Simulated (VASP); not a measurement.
# Zr2SnSb3 (P1) in VASP: density of states with PBEsol

Aim: the density of states of Zr2SnSb3 with PBEsol.

Program: VASP 6.6.1. These are calculated values, not measurements. Logs are shortened: lines on timing, memory, paths and dates and some standing lists are left out, and cuts for length are marked.

## (1) Starting point

The typed cell holds 6 atoms: a = 4.125 Å, b = 4.084 Å, c = 8.733 Å, α = 94.40°, β = 86.15°, γ = 91.52°.

The cell was built by a generator and needn't be a form met in nature.

## (2) Density of states, PBEsol

Input file POSCAR:

```
Zr2SnSb3
1.0
    4.1227617200     -0.0519499800      0.1349026800
   -0.0519499800      4.0806429500     -0.1533579900
    0.2977519800     -0.3384862300      8.7209816600
Sn Zr Sb
1 2 3
Direct
    0.0059120000      0.0202850000      0.0063630000
    0.0097160000      0.4982980000      0.7268390000
    0.5172800000      0.0180250000      0.2636060000
    0.4877820000      0.5003060000      0.9927120000
    0.9578010000      0.5210520000      0.3942420000
    0.4844750000      0.9976520000      0.6139960000
```

Input file INCAR.step1:

```
PREC     = Accurate       # precision mode
ENCUT    = 520            # plane-wave cutoff, eV
EDIFF    = 1E-6           # SCF threshold, eV
ISMEAR   = -1             # smearing method
SIGMA    = 0.1            # smearing width, eV
LREAL    = F              # projectors in reciprocal space
LASPH    = T              # aspherical terms in the spheres
NELM     = 80             # most SCF steps
ALGO     = Fast           # electronic algorithm
ISIF     = 2              # what is computed and relaxed
LWAVE    = F              # write WAVECAR
LCHARG   = T              # write CHGCAR
LMAXMIX  = 4              # l up to which the mixer works
GGA      = PS             # functional
NBANDS   = 36             # bands
```

Input file KPOINTS.step1:

```
Automatic mesh
0
Gamma
  5 5 2
  0.5 0 0
```

Input file INCAR.step2:

```
PREC     = Accurate       # precision mode
ENCUT    = 520            # plane-wave cutoff, eV
EDIFF    = 1E-6           # SCF threshold, eV
ISMEAR   = -5             # smearing method
SIGMA    = 0.1            # smearing width, eV
LREAL    = F              # projectors in reciprocal space
LASPH    = T              # aspherical terms in the spheres
NELM     = 80             # most SCF steps
ALGO     = Fast           # electronic algorithm
ISIF     = 2              # what is computed and relaxed
LWAVE    = F              # write WAVECAR
LCHARG   = F              # write CHGCAR
LMAXMIX  = 4              # l up to which the mixer works
GGA      = PS             # functional
LORBIT   = 10             # projections on sites
NBANDS   = 36             # bands
NEDOS    = 1001           # points of the DOS
ICHARG   = 11             # starting density
```

Input file KPOINTS.step2:

```
Automatic mesh
0
Gamma
  8 8 3
```

Potentials or basis: VASP PAW PBE potentials, release 64 (Sn_d, Zr_sv, Sb).

The run is started by

```sh
cat potpaw_PBE.64/Sn_d/POTCAR potpaw_PBE.64/Zr_sv/POTCAR potpaw_PBE.64/Sb/POTCAR > POTCAR
cp INCAR.step1 INCAR
cp KPOINTS.step1 KPOINTS
mpirun -np 1 vasp_std > vasp.out
cp INCAR.step2 INCAR
cp KPOINTS.step2 KPOINTS
mpirun -np 1 vasp_std > vasp.out
```

OUTCAR:

```text
PREC = Accurate
   ENCUT = 520
   EDIFF = 1E-6
   ISMEAR = -5
   LREAL = F
   LASPH = T
   NELM = 80
   ISIF = 2
   GGA = PS
   LORBIT = 10
   ICHARG = 11

 ion  position               nearest neighbor table
   1  0.006  0.020  0.006-   4 2.76   3 2.92   4 2.94   4 2.95   4 2.97   2 3.11   3 3.18   2 3.24

   2  0.010  0.498  0.727-   5 2.94   6 2.94   6 2.97   4 3.06   6 3.10   1 3.11   4 3.15   1 3.24
                             6 3.26
   3  0.517  0.018  0.264-   1 2.92   5 2.92   4 3.06   6 3.06   5 3.09   1 3.18   4 3.20   5 3.22
                             5 3.24
   4  0.488  0.500  0.993-   1 2.76   1 2.94   1 2.95   1 2.97   3 3.06   2 3.06   2 3.15   3 3.20
                             6 3.76
   5  0.958  0.521  0.394-   3 2.92   2 2.94   3 3.09   3 3.22   6 3.23   3 3.24   6 3.46   6 3.46

   6  0.484  0.998  0.614-   2 2.94   2 2.97   3 3.06   2 3.10   5 3.23   2 3.26   5 3.46   5 3.46
                             4 3.76

  LATTYP: Found a triclinic cell.
 ALAT       =     4.0838541060
 B/A-ratio  =     1.4024305783
 C/A-ratio  =     2.1383294792
 COS(alpha) =     0.0062484459
 COS(beta)  =     0.0766665616
 COS(gamma) =     0.6939428658

  Lattice vectors:

 A1 = (  -0.0519499800,   4.0806429500,  -0.1533579900)
 A2 = (   4.0708117400,   4.0286929700,  -0.0184553100)
 A3 = (  -0.2977519800,   0.3384862300,  -8.7209816600)

Analysis of symmetry for initial positions (statically):
=====================================================================
 Subroutine PRICEL returns:
 Original cell was already a primitive cell.

 Routine SETGRP: Setting up the symmetry group for a
 triclinic supercell.

 Subroutine GETGRP returns: Found  1 space group operations
 (whereof  1 operations were pure point group operations)
 out of a pool of  2 trial point group operations.

The static configuration has the point symmetry C_1 .

Analysis of symmetry for dynamics (positions and initial velocities):
=====================================================================
 Subroutine PRICEL returns:
 Original cell was already a primitive cell.

 Routine SETGRP: Setting up the symmetry group for a
 triclinic supercell.

 Subroutine GETGRP returns: Found  1 space group operations
 (whereof  1 operations were pure point group operations)
 out of a pool of  2 trial point group operations.
[... 116 lines left out ...]
   NFREE  =      0    steps in history (QN), initial steepest desc. (CG)
   ISIF   =      2    stress and relaxation
   ISYM   =      2    0-nonsym 1-usesym 2-fastsym
   POTIM  = 0.5000    time-step for ionic-motion
   TEBEG  =    0.0;   TEEND  =   0.0 temperature during run
   PSTRESS=    0.0 pullay stress
   NELECT =      53.0000    total number of electrons
   NUPDOWN=      -1.0000    fix difference up-down
   EMIN   =  10.00;   EMAX   =-10.00  energy-range for DOS
   EFERMI =   0.00;   METHOD = LEGACY
   ISMEAR =    -5;   SIGMA  =   0.10  broadening in eV -4-tet -1-fermi 0-gaus
   EFERMI_NEDOS =   21; number of points for ismear=-14 and -15
   IALGO  =     68    algorithm
   IMIX   =      4    mixing-type and parameters
     AMIX     =   0.40;   BMIX     =  1.00
     AMIX_MAG =   1.60;   BMIX_MAG =  1.00
  volume/ion in A,a.u.               =      24.39       164.57
  Fermi-wavevector in a.u.,A,eV,Ry     =   1.166983  2.205279 18.529098  1.361850
  Thomas-Fermi vector in A             =   2.303489
   LORBIT       =     10    0 simple, 1 ext, 2 COOP (PROOUT), +10 PAW based schemes
   GGA     = PS    functional components
   LHFCALC =     F    Hartree Fock is set to
   AEXX    =    0.0000 exact exchange contribution
   IVDW    =     0    specifies the selected vdW correction
   LEPSILON=     F    determine dielectric tensor
   LRPA    =     F    only Hartree local field effects (RPA)
 non-spin polarized calculation
 RMM-DIIS sequential band-by-band and
 Fermi weights with tetrahedron method with Bloechl corrections
  energy-cutoff  :      520.00
  volume of cell :      146.32
 maximum number of plane-waves:      3959

 number of electron      53.0000000 magnetization

 Free energy of the ion-electron system (eV)
  ---------------------------------------------------
  ext. energy  EPLUGINS =         0.00000000
  ---------------------------------------------------
  free energy    TOTEN  =       -39.06137745 eV

  energy without entropy =      -39.06137745  energy(sigma->0) =      -39.06137745

 E-fermi :   8.8454     XC(G=0): -10.8111

 val. band max:        8.8654421251   @ k =   0.1250  -0.3750   0.3333
 cond. band min:       8.8437278334   @ k =   0.0000   0.2500   0.3333
 fundamental gap:     -0.0217142917
 Fermi energy:         8.8453621604

 k-point     1 :       0.0000    0.0000    0.0000
  band No.  band energies     occupation
      1     -40.2089      2.00000
      2     -40.1895      2.00000
      3     -18.3164      2.00000
      4     -18.2784      2.00000
      5     -18.2641      2.00000
      6     -18.2408      2.00000
[... 925 lines left out ...]
     35      12.2737      0.00000
     36      12.9620      0.00000

 [... further k-points ...]
[... 5 lines left out ...]
  --------------------------------------------------------------------------------------
  -------------------------------------------------------------------------------------
  Total       -2.5741247     -2.2765310     -1.2300684      2.1780460      2.7045529     -2.1740020
  in kB      -28.1860255    -24.9274485    -13.4689428     23.8490629     29.6141822    -23.8047822
  external PRESSURE =     -22.1941390 kB  Pullay stress =       0.0000000 kB

 VOLUME and BASIS-vectors are now :
 -----------------------------------------------------------------------------
  energy-cutoff  :      520.00
  volume of cell :      146.32
      direct lattice vectors                 reciprocal lattice vectors
     4.122761720 -0.051949980  0.134902680     0.242858720  0.002784238 -0.008183624
    -0.051949980  4.080642950 -0.153357990     0.002784238  0.245449321  0.009431530
     0.297751980 -0.338486230  8.720981660    -0.003707760  0.004273144  0.114958434

 POSITION                                       TOTAL-FORCE (eV/Angst)
 -----------------------------------------------------------------------------------
      0.02521      0.08031      0.05318        -0.234559     -0.556579     -0.333940
      0.23059      1.78685      6.26364        -0.752197      0.202672      0.888332
      2.21017     -0.04255      2.36592        -0.979758     -0.341598      0.200832
      2.28060      1.68021      8.64650         0.636211      0.575989      0.052869
      4.03910      1.94302      3.48748         0.659467      0.282347     -0.718485
      2.12837      3.83806      5.26701         0.670835     -0.162830     -0.089609
 -----------------------------------------------------------------------------------
    total drift:                               -0.000420     -0.000608      0.000037

  FREE ENERGIE OF THE ION-ELECTRON SYSTEM (eV)
  ---------------------------------------------------
  free  energy   TOTEN  =       -39.0613774523 eV

  energy  without entropy=      -39.0613774523  energy(sigma->0) =      -39.06137745

 total charge

# of ion       s       p       d       tot
------------------------------------------
    1        1.172   1.256  10.016  12.444
    2        2.148   5.955   1.638   9.740
    3        2.145   5.952   1.635   9.732
    4        1.139   1.306   0.054   2.499
    5        1.140   1.290   0.035   2.464
    6        1.138   1.297   0.035   2.469
--------------------------------------------------
tot          8.881  17.055  13.412  39.348
```

OSZICAR.step1:

```text
N       E                     dE             d eps       ncg     rms          rms(c)
DAV:   1     0.567197589939E+03    0.56720E+03   -0.22966E+04  1872   0.151E+03
DAV:   2     0.266296623326E+02   -0.54057E+03   -0.52420E+03  2048   0.442E+02
DAV:   3    -0.340937291815E+02   -0.60723E+02   -0.59316E+02  2448   0.142E+02
[... 26 lines left out ...]
RMM:  30    -0.390899541920E+02   -0.69332E-06   -0.21480E-05  2570   0.193E-02    0.651E-02
RMM:  31    -0.390899540090E+02    0.18301E-06   -0.19858E-05  2653   0.202E-02    0.558E-02
RMM:  32    -0.390899529580E+02    0.10510E-05   -0.17752E-05  2909   0.233E-02    0.396E-02
RMM:  33    -0.390899536058E+02   -0.64774E-06   -0.14312E-05  2433   0.190E-02    0.323E-02
RMM:  34    -0.390899540705E+02   -0.46476E-06   -0.91828E-06  2363   0.172E-02
   1 F= -.39089954E+02 E0= -.39050574E+02  d E =-.787601E-01
```

Wall time 25 min (1 thread of AMD EPYC 7R43 (Zen 3), shared host); peak memory 0.54 GiB.

Results:

| Quantity | Value |
| --- | --- |
| Valence electrons inside the program's atomic spheres | Sn 12.44; Zr 9.74, 9.73; Sb 2.50, 2.46, 2.47 |

Levels at points of the mesh, in eV from the Fermi level:
| k point | band 24 | band 25 | band 26 | band 27 | band 28 | band 29 | band 30 | band 31 |
| --- | --- | --- | --- | --- | --- | --- | --- | --- |
| (0.00, 0.00, 0.00) | -1.25 | -0.04 | 0.10 | 0.47 | 0.88 | 1.11 | 1.13 | 1.45 |
| (0.50, 0.00, 0.00) | -1.06 | -0.81 | -0.66 | -0.27 | 0.99 | 1.18 | 1.59 | 2.07 |
| (0.00, 0.50, 0.00) | -1.20 | -0.96 | -0.56 | -0.40 | 0.88 | 1.15 | 1.50 | 2.00 |
| (0.50, 0.50, 0.00) | -2.21 | -1.72 | -1.01 | -0.75 | 2.22 | 2.35 | 2.38 | 2.43 |

States per cell in windows of 1 eV (zero at the Fermi level; states under -8 eV left out):
```
from (eV)  total  Zr3_d  Zr2_d  Sb5_p  Sb6_p  Sb4_p  Sn1_p
     -8.0   1.08   0.01   0.01   0.00   0.00   0.06   0.02
     -7.0   0.39   0.01   0.01   0.00   0.00   0.03   0.01
     -6.0   0.49   0.01   0.01   0.00   0.00   0.06   0.06
     -5.0   2.51   0.06   0.07   0.14   0.15   0.21   0.17
     -4.0   3.11   0.12   0.13   0.21   0.22   0.24   0.20
     -3.0   4.05   0.25   0.28   0.28   0.27   0.32   0.23
     -2.0   5.28   0.56   0.58   0.37   0.37   0.23   0.30
     -1.0   3.73   0.58   0.50   0.26   0.25   0.12   0.19
      0.0   1.92   0.34   0.37   0.08   0.09   0.06   0.08
      1.0   5.39   1.27   1.35   0.10   0.09   0.10   0.13
      2.0   6.29   1.70   1.59   0.12   0.12   0.13   0.14
      3.0   4.14   0.79   0.72   0.17   0.16   0.16   0.16
      4.0   1.29   0.20   0.23   0.06   0.06   0.04   0.05
      5.0   0.00   0.00   0.00   0.00   0.00   0.00   0.00
      6.0   0.00   0.00   0.00   0.00   0.00   0.00   0.00
```

Caveat: the k mesh is coarse (spacing up to 0.36 Å⁻¹), so the values aren't converged; the PAW data sets were made with another functional, which shifts forces and pressure a little; tetrahedron occupations give inexact forces and stress in metals. The run has no spin-orbit coupling, so splittings on Sb are missing.
